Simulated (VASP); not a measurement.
Consider the following.

```
Pt3Ti
1.0
    3.85905     0.00000     0.00000
    0.00000     3.85905     0.00000
    0.00000     0.00000     3.85905
Ti Pt
1 3
Direct
  0.00000   0.00000   0.00000
  0.00000   0.50000   0.50000
  0.50000   0.00000   0.50000
  0.50000   0.50000   0.00000
```

Calculation: PBEsol GGA, VASP's PBE PAW potentials (set 64) (plane waves; VASP). Run with 520 eV cut-off, 8×8×8 Γ-centred mesh, first-order Methfessel-Paxton smearing of 0.10 eV, potentials Ti_sv Pt.

Task: The job: Pt3Ti (L1_2), 4 atoms, PBEsol, static run, 520 eV, 8×8×8 Γ-centred mesh. Roughly how much core time does it take on a busy server core?

Result: About 90 core-seconds (one run on a shared machine, a rough figure). It had 35 irreducible k-points, 25 bands, up to 1568 plane waves and 18 electronic steps.

The compound is Pt3Ti in the L1_2 structure. This cell is one point of a volume scan, at 0.97 of the reference volume.
